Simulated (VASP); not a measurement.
# TmSi2 (Fm-3m) in VASP: a series of runs

The runs below take TmSi2 through relaxation of cell and atoms, single point, with PBE.

Program: VASP 6.6.1. These are calculated values, not measurements. Logs are shortened: lines on timing, memory, paths and dates and some standing lists are left out, and cuts for length are marked.

## 1. The cell of the first run

Symmetry: Fm-3m, No. 225, cubic system. The conventional cell has a = 7.364 Å, b = 7.364 Å, c = 7.364 Å, α = 90.00°, β = 90.00°, γ = 90.00°. Tm (site symmetry m-3m) has 8 Si at 3.19 Å within 4.2 Å. Si (site symmetry -43m) has 4 Tm at 3.19 Å and 6 Si at 3.68 Å within 4.2 Å.

The cell was generated, and may not be a known phase.

## 2. Relaxation of cell and atoms, PBE

INCAR

```
SYSTEM = TmSi2
PREC = Accurate
ENCUT = 500
EDIFF = 1E-7
ISMEAR = 0
SIGMA = 0.1
LREAL = .FALSE.
LASPH = .TRUE.
NELM = 200
ALGO = Normal
ISIF = 3
LWAVE = .FALSE.
LCHARG = .FALSE.
GGA = PE
IBRION = 2
NSW = 90
EDIFFG = -0.04
GGA_COMPAT = .FALSE.
NELMIN = 4
LMAXMIX = 6
```

KPOINTS

```
Automatic mesh
0
G
  4 4 4
  0 0 0
```

POSCAR

```
TmSi2
1.0
    0.0000000000      3.6817728000      3.6817728000
    3.6817728000      0.0000000000      3.6817728000
    3.6817728000      3.6817728000      0.0000000000
Tm Si
1 2
Direct
    0.0000000000      0.0000000000      0.0000000000
    0.2500000000      0.2500000000      0.2500000000
    0.7500000000      0.7500000000      0.7500000000
```

Potentials or basis: VASP PAW PBE potentials, release 64 (Tm_3, Si), 4f in core.

Launch:

```console
$ cat potpaw_PBE.64/Tm_3/POTCAR potpaw_PBE.64/Si/POTCAR > POTCAR
$ mpirun -np 1 vasp_std > vasp.out
```

OUTCAR:

```text
SYSTEM = TmSi2
   PREC = Accurate
   ENCUT = 500
   EDIFF = 1E-7
   ISMEAR = 0
   LREAL = .FALSE.
   LASPH = .TRUE.
   NELM = 200
   ISIF = 3
   GGA = PE
   IBRION = 2
   NSW = 90
   EDIFFG = -0.04
   NELMIN = 4

 ion  position               nearest neighbor table
   1  0.000  0.000  0.000-   3 3.19   3 3.19   3 3.19   2 3.19   2 3.19   2 3.19   3 3.19   2 3.19

   2  0.250  0.250  0.250-   1 3.19   1 3.19   1 3.19   1 3.19
   3  0.750  0.750  0.750-   1 3.19   1 3.19   1 3.19   1 3.19

  LATTYP: Found a face centered cubic cell.
 ALAT       =     7.3635456000

  Lattice vectors:

 A1 = (   0.0000000000,   3.6817728000,   3.6817728000)
 A2 = (   3.6817728000,   0.0000000000,   3.6817728000)
 A3 = (   3.6817728000,   3.6817728000,   0.0000000000)

Analysis of symmetry for initial positions (statically):
=====================================================================
 Subroutine PRICEL returns:
 Original cell was already a primitive cell.

 Routine SETGRP: Setting up the symmetry group for a
 face centered cubic supercell.

 Subroutine GETGRP returns: Found 48 space group operations
 (whereof 48 operations were pure point group operations)
 out of a pool of 48 trial point group operations.

The static configuration has the point symmetry O_h .

Analysis of symmetry for dynamics (positions and initial velocities):
=====================================================================
 Subroutine PRICEL returns:
 Original cell was already a primitive cell.

 Routine SETGRP: Setting up the symmetry group for a
 face centered cubic supercell.

 Subroutine GETGRP returns: Found 48 space group operations
 (whereof 48 operations were pure point group operations)
 out of a pool of 48 trial point group operations.

The dynamic configuration has the point symmetry O_h .

 Subroutine INISYM returns: Found 48 space group operations
 (whereof 48 operations are pure point group operations),
 and found     1 'primitive' translations

----------------------------------------------------------------------------------------

                                     Primitive cell

  volume of cell :      99.8162

  direct lattice vectors                    reciprocal lattice vectors
     0.000000000  3.681772800  3.681772800    -0.135804143  0.135804143  0.135804143
     3.681772800  0.000000000  3.681772800     0.135804143 -0.135804143  0.135804143
     3.681772800  3.681772800  0.000000000     0.135804143  0.135804143 -0.135804143

  length of vectors
     5.206813027  5.206813027  5.206813027     0.235219676  0.235219676  0.235219676

  position of ions in fractional coordinates (direct lattice)
     0.000000000  0.000000000  0.000000000
     0.250000000  0.250000000  0.250000000
     0.750000000  0.750000000  0.750000000

  ion indices of the primitive-cell ions
   primitive index   ion index
                 1           1
                 2           2
                 3           3

----------------------------------------------------------------------------------------

 KPOINTS: Automatic mesh

Automatic generation of k-mesh.
 Grid dimensions read from file:
 generate k-points for:    4    4    4

 Generating k-lattice:

  Cartesian coordinates                     Fractional coordinates (reciprocal lattice)
    -0.033951036  0.033951036  0.033951036     0.250000000  0.000000000  0.000000000
     0.033951036 -0.033951036  0.033951036     0.000000000  0.250000000  0.000000000
     0.033951036  0.033951036 -0.033951036     0.000000000  0.000000000  0.250000000

  Length of vectors
     0.058804919  0.058804919  0.058804919

  Shift w.r.t. Gamma in fractional coordinates (k-lattice)
     0.000000000  0.000000000  0.000000000

 Subroutine IBZKPT returns following result:
 ===========================================

 Found      8 irreducible k-points:

 Following reciprocal coordinates:
            Coordinates               Weight
  0.000000  0.000000  0.000000      1.000000
  0.250000  0.000000  0.000000      8.000000
  0.500000  0.000000  0.000000      4.000000
  0.250000  0.250000  0.000000      6.000000
  0.500000  0.250000  0.000000     24.000000
 -0.250000  0.250000  0.000000     12.000000
  0.500000  0.500000  0.000000      3.000000
 -0.250000  0.500000  0.250000      6.000000
   k-points           NKPTS =      8   k-points in BZ     NKDIM =      8   number of bands    NBANDS=     12
   number of dos      NEDOS =    301   number of ions     NIONS =      3
   total plane-waves  NPLWV =  64000
   dimension x,y,z NGX =    40 NGY =   40 NGZ =   40
   dimension x,y,z NGXF=    80 NGYF=   80 NGZF=   80
   ions per type =               1   2
   NGX,Y,Z   is equivalent  to a cutoff of  12.77, 12.77, 12.77 a.u.
   NGXF,Y,Z  is equivalent  to a cutoff of  25.54, 25.54, 25.54 a.u.
 SYSTEM =  TmSi2
   PREC   = accura    normal or accurate (medium, high low for compatibility)
   ISTART =      0    job   : 0-new  1-cont  2-samecut
[... 53 lines left out ...]
  ext. energy  EPLUGINS =         0.00000000
  ---------------------------------------------------
  free energy    TOTEN  =       -13.47080571 eV

  energy without entropy =      -13.46094351  energy(sigma->0) =      -13.46587461

 E-fermi :   2.1791     XC(G=0):  -8.3215

 val. band max:        2.1169276563   @ k =   0.5000   0.0000   0.0000
 cond. band min:       2.1929975086   @ k =   0.2500   0.2500   0.0000
 fundamental gap:      0.0760698523
 Fermi energy:         2.1791247977

 k-point     1 :       0.0000    0.0000    0.0000
  band No.  band energies     occupation
      1     -24.1132      2.00000
      2     -24.1132      2.00000
      3     -24.1132      2.00000
      4      -6.2288      2.00000
      5      -2.7834      2.00000
      6       0.2966      2.00000
      7       0.2966      2.00000
      8       0.2966      2.00000
      9       3.7915      0.00000
     10       3.7957      0.00000
     11       3.9419      0.00000
     12       3.9419      0.00000

 k-point     2 :       0.2500    0.0000    0.0000
  band No.  band energies     occupation
      1     -24.1168      2.00000
      2     -24.1137      2.00000
      3     -24.1137      2.00000
      4      -5.8008      2.00000
      5      -3.5383      2.00000
      6       0.5544      2.00000
      7       0.5544      2.00000
      8       1.2454      2.00000
      9       2.3006      0.08588
     10       2.5759      0.00000
     11       2.5759      0.00000
     12       4.5905      0.00000
[... 138 lines left out ...]
 VOLUME and BASIS-vectors are now :
 -----------------------------------------------------------------------------
  energy-cutoff  :      500.00
  volume of cell :       71.00
      direct lattice vectors                 reciprocal lattice vectors
    -0.000000000  3.286533802  3.286533802    -0.152135968  0.152135968  0.152135968
     3.286533802 -0.000000000  3.286533802     0.152135968 -0.152135968  0.152135968
     3.286533802  3.286533802  0.000000000     0.152135968  0.152135968 -0.152135968

 POSITION                                       TOTAL-FORCE (eV/Angst)
 -----------------------------------------------------------------------------------
      6.57307      6.57307      6.57307         0.000000      0.000000     -0.000000
      1.64327      1.64327      1.64327         0.000000      0.000000     -0.000000
      4.92980      4.92980      4.92980        -0.000000     -0.000000      0.000000
 -----------------------------------------------------------------------------------
    total drift:                               -0.000000     -0.000000      0.000000

  FREE ENERGIE OF THE ION-ELECTRON SYSTEM (eV)
  ---------------------------------------------------
  free  energy   TOTEN  =       -14.7822031312 eV

  energy  without entropy=      -14.7669232172  energy(sigma->0) =      -14.77456317

--------------------------------------- Ionic step        3  -------------------------------------------

 number of electron      16.9999999 magnetization

 Free energy of the ion-electron system (eV)
  ---------------------------------------------------
  ext. energy  EPLUGINS =         0.00000000
  ---------------------------------------------------
  free energy    TOTEN  =       -14.78432354 eV

  energy without entropy =      -14.76866982  energy(sigma->0) =      -14.77649668

 E-fermi :   4.7042     XC(G=0):  -9.6619

 val. band max:        4.4446688770   @ k =   0.5000   0.0000   0.0000
 cond. band min:       4.7093635607   @ k =   0.5000   0.0000   0.0000
 fundamental gap:      0.2646946836
 Fermi energy:         4.7041788767

 k-point     1 :       0.0000    0.0000    0.0000
  band No.  band energies     occupation
      1     -20.7761      2.00000
      2     -20.7761      2.00000
      3     -20.7761      2.00000
      4      -5.4197      2.00000
      5       0.4594      2.00000
      6       1.6955      2.00000
      7       1.6955      2.00000
      8       1.6955      2.00000
      9       5.9267      0.00000
     10       5.9267      0.00000
     11       7.1831      0.00000
     12       7.1831      0.00000

 k-point     2 :       0.2500    0.0000    0.0000
  band No.  band energies     occupation
      1     -20.8009      2.00000
      2     -20.7797      2.00000
      3     -20.7797      2.00000
      4      -4.7665      2.00000
      5      -1.3023      2.00000
      6       2.0522      2.00000
      7       2.0522      2.00000
      8       3.8043      2.00000
      9       4.7523      0.49581
     10       4.7523      0.49581
     11       5.4296      0.00000
     12       7.7693      0.00000
[... 101 lines left out ...]
 VOLUME and BASIS-vectors are now :
 -----------------------------------------------------------------------------
  energy-cutoff  :      500.00
  volume of cell :       70.16
      direct lattice vectors                 reciprocal lattice vectors
    -0.000000000  3.273486492  3.273486492    -0.152742344  0.152742344  0.152742344
     3.273486492 -0.000000000  3.273486492     0.152742344 -0.152742344  0.152742344
     3.273486492  3.273486492  0.000000000     0.152742344  0.152742344 -0.152742344

 POSITION                                       TOTAL-FORCE (eV/Angst)
 -----------------------------------------------------------------------------------
      0.00000      0.00000      0.00000        -0.000000     -0.000000     -0.000000
      1.63674      1.63674      1.63674        -0.000000     -0.000000     -0.000000
      4.91023      4.91023      4.91023         0.000000      0.000000      0.000000
 -----------------------------------------------------------------------------------
    total drift:                               -0.000000      0.000000      0.000000

  FREE ENERGIE OF THE ION-ELECTRON SYSTEM (eV)
  ---------------------------------------------------
  free  energy   TOTEN  =       -14.7843235373 eV

  energy  without entropy=      -14.7686698199  energy(sigma->0) =      -14.77649668

 reached required accuracy - stopping structural energy minimisation
```

It took 40 s on 1 thread of Intel Xeon Platinum 8259CL at 2.50GHz (Skylake/Cascade Lake), shared host; peak memory 0.24 GiB.

What came out:

```
Free energy                           : -14.7843 eV
Relaxed volume                        : 23.39 Å³/atom
Relaxed cell                          : a = 4.629 Å, b = 4.629 Å, c = 4.629 Å, α = 60.00°, β = 60.00°, γ = 60.00°
Space group after relaxing (to 0.1 Å) : Fm-3m (No. 225)
Energy gained by relaxing             : 437.8 meV/atom
Ionic steps                           : 3
Pressure after relaxing               : -0.1 GPa
Band gap on the k mesh                : zero (an odd number of electrons rules out a gap without spin polarisation)
```

The path:
```csv
step,energy change (eV),largest force (eV/Å),pressure (GPa),volume (Å³)
1,0.0000,0.0000,-10.72,99.82
2,-1.3114,0.0000,-0.74,71.00
3,-1.3135,0.0000,-0.06,70.16
```

Final structure:
```
Tm Si
1.0
     0.00000    3.27349    3.27349
     3.27349    0.00000    3.27349
     3.27349    3.27349    0.00000
Tm Si
1 2
Cartesian
  0.0000 0.0000 0.0000
  1.6367 1.6367 1.6367
  4.9102 4.9102 4.9102
```

Caveat: the k points lie up to 0.42 Å⁻¹ apart in the final cell, too coarse for converged energies and pressures of a metal; the volume moved by over 15 % at a fixed basis, so the end points are rough; spin-orbit coupling is left out, which moves the levels of the heavy elements; the 4f electrons are frozen in the core, so they carry no moment and show no levels; an odd number of electrons without spin polarisation forces a metal; a magnetic or distorted state may lie lower. Spin polarisation is off, so any magnetic state and its effect on volume and gap are missing.

## 3. Single point, PBE

This run uses another cell than the first one, of 23.05 Å³/atom.

INCAR

```
SYSTEM = TmSi2
ALGO = Normal ; EDIFF = 1E-6
ENCUT = 500 ; GGA = PE
GGA_COMPAT = .FALSE. ; ISIF = 2
ISMEAR = 0 ; LASPH = .TRUE.
LCHARG = .FALSE. ; LMAXMIX = 6
LREAL = .FALSE. ; LWAVE = .FALSE.
NBANDS = 16 ; NELM = 200
PREC = Accurate ; SIGMA = 0.1
```

KPOINTS

```
k-points
0
G
  12 12 12
  0 0 0
```

POSCAR

```
TmSi2
1.0
    0.0000000000      3.2576801971      3.2576801971
    3.2576801971      0.0000000000      3.2576801971
    3.2576801971      3.2576801971      0.0000000000
Tm Si
1 2
Direct
    0.0000000000      0.0000000000      0.0000000000
    0.2500000000      0.2500000000      0.2500000000
    0.7500000000      0.7500000000      0.7500000000
```

Potentials or basis: VASP PAW PBE potentials, release 64 (Tm_3, Si), 4f in core.

Launch:

```console
$ cat potpaw_PBE.64/Tm_3/POTCAR potpaw_PBE.64/Si/POTCAR > POTCAR
$ mpirun -np 1 vasp_std > vasp.out
```

Run time: 64 s. Hardware: 1 thread of Intel Xeon Platinum 8259CL at 2.50GHz (Skylake/Cascade Lake), shared host; peak memory 0.24 GiB.

It converged, with:

| Quantity | Value |
| --- | --- |
| Free energy | -14.7951 eV |
| Pressure | 0.3 GPa |
| Band gap on the k mesh | zero (an odd number of electrons rules out a gap without spin polarisation) |

Levels at points of the mesh, in eV from the Fermi level:
```csv
k point,band 4,band 5,band 6,band 7,band 8,band 9,band 10,band 11,band 12,band 13
"(0.00, 0.00, 0.00)",-9.93,-3.94,-2.77,-2.77,-2.77,1.51,1.51,2.78,2.78,2.78
"(0.50, 0.00, 0.00)",-8.04,-7.16,-2.05,-2.05,-0.73,0.02,0.02,0.28,2.44,2.44
"(0.50, 0.50, 0.00)",-7.38,-6.65,-4.67,-2.04,-2.04,0.84,0.98,0.98,3.34,4.73
```

Caveat: spin-orbit coupling is left out, which moves the levels of the heavy elements; the 4f electrons are frozen in the core, so they carry no moment and show no levels; an odd number of electrons without spin polarisation forces a metal; a magnetic or distorted state may lie lower. Spin polarisation is off, so any magnetic state and its effect on volume and gap are missing.

## 4. Relaxation of cell and atoms, PBE

This run uses another cell than the first one, of 23.34 Å³/atom.

INCAR

```
SYSTEM = TmSi2
  ALGO = Normal
  EDIFF = 1E-7
  EDIFFG = -0.01
  ENCUT = 500
  GGA = PE
  GGA_COMPAT = .FALSE.
  IBRION = 2
  ISIF = 3
  ISMEAR = 0
  LASPH = .TRUE.
  LCHARG = .FALSE.
  LMAXMIX = 6
  LREAL = .FALSE.
  LWAVE = .FALSE.
  NELM = 200
  NELMIN = 4
  NSW = 100
  PREC = Accurate
  SIGMA = 0.1
```

KPOINTS is that of step 3.

POSCAR

```
TmSi2
1.0
    0.0000000000      3.2711813126      3.2711813126
    3.2711813126      0.0000000000      3.2711813126
    3.2711813126      3.2711813126      0.0000000000
Tm Si
1 2
Direct
    0.0000000000      0.0000000000      0.0000000000
    0.2500000000      0.2500000000      0.2500000000
    0.7500000000      0.7500000000      0.7500000000
```

Launch:

```console
$ cat potpaw_PBE.64/Tm_3/POTCAR potpaw_PBE.64/Si/POTCAR > POTCAR
$ mpirun -np 1 vasp_std > vasp.out
```

Run time: 1.7 min. Hardware: 1 thread of Intel Xeon Platinum 8259CL at 2.50GHz (Skylake/Cascade Lake), shared host; peak memory 0.24 GiB.

The run converged. Its results:

```yaml
Free_energy: -14.7954 eV
Relaxed_volume: 23.15 Å³/atom
Relaxed_cell: a = 4.614 Å, b = 4.614 Å, c = 4.614 Å, α = 60.00°, β = 60.00°, γ = 60.00°
Space_group_after_relaxing_to_0.1_Å: Fm-3m (No. 225)
Energy_gained_by_relaxing: 0.3 meV/atom
Ionic_steps: 3
Pressure_after_relaxing: 0.0 GPa
Band_gap_on_the_k_mesh: zero (an odd number of electrons rules out a gap without spin polarisation)
```

Step by step:
```tsv
step	energy change (eV)	largest force (eV/Å)	pressure (GPa)	volume (Å³)
1	0.0000	0.0000	-0.47	70.01
2	-0.0008	0.0000	0.10	69.32
3	-0.0008	0.0000	0.00	69.44
```

Final structure:
```
CELL_PARAMETERS angstrom
0.00000 3.26228 3.26228
3.26228 0.00000 3.26228
3.26228 3.26228 0.00000
ATOMIC_POSITIONS crystal
Tm 0.00000 0.00000 0.00000
Si 0.25000 0.25000 0.25000
Si 0.75000 0.75000 0.75000
```

Levels at points of the mesh, in eV from the Fermi level:
```csv
k point,band 5,band 6,band 7,band 8,band 9,band 10,band 11,band 12
"(0.00, 0.00, 0.00)",-3.95,-2.76,-2.76,-2.76,1.52,1.52,2.77,2.77
"(0.50, 0.00, 0.00)",-7.15,-2.03,-2.03,-0.73,0.02,0.02,0.28,2.44
"(0.50, 0.50, 0.00)",-6.64,-4.66,-2.03,-2.03,0.84,0.98,0.98,3.34
```

Caveat: spin-orbit coupling is left out, which moves the levels of the heavy elements; the 4f electrons are frozen in the core, so they carry no moment and show no levels; an odd number of electrons without spin polarisation forces a metal; a magnetic or distorted state may lie lower. Spin polarisation is off, so any magnetic state and its effect on volume and gap are missing.

## 5. The runs side by side

| task | cell | k mesh | gap on the mesh (eV) | pressure (GPa) | relaxed volume (Å³/atom) |
| --- | --- | --- | --- | --- | --- |
| relaxation of cell and atoms | relaxed from a = 5.207 Å, angles 60.0°, 3 atoms | 4 × 4 × 4 | none | -0.1 | 23.39 |
| single point | a = 4.607 Å, angles 60.0°, 3 atoms | 12 × 12 × 12 | none | 0.3 | - |
| relaxation of cell and atoms | relaxed from a = 4.626 Å, angles 60.0°, 3 atoms | 12 × 12 × 12 | none | 0.0 | 23.15 |

Alike in all rows: level PBE; potentials or basis VASP PAW PBE potentials, release 64 (Tm_3, Si), 4f in core; no spin polarisation; cutoff (eV) 500; smearing gaussian 0.1 eV.

Caveats: some runs use coarse meshes; spin-orbit coupling is left out, which moves the levels of the heavy elements; the 4f electrons are frozen in the core, so they carry no moment and show no levels; an odd number of electrons without spin polarisation forces a metal; a magnetic or distorted state may lie lower; the volume moved by over 15 % at a fixed basis, so the end points are rough (at least some runs).

Absolute energies hang on the potentials; compare differences alone.

The gap in the log of VASP goes by the Fermi energy; the results here count the filled bands.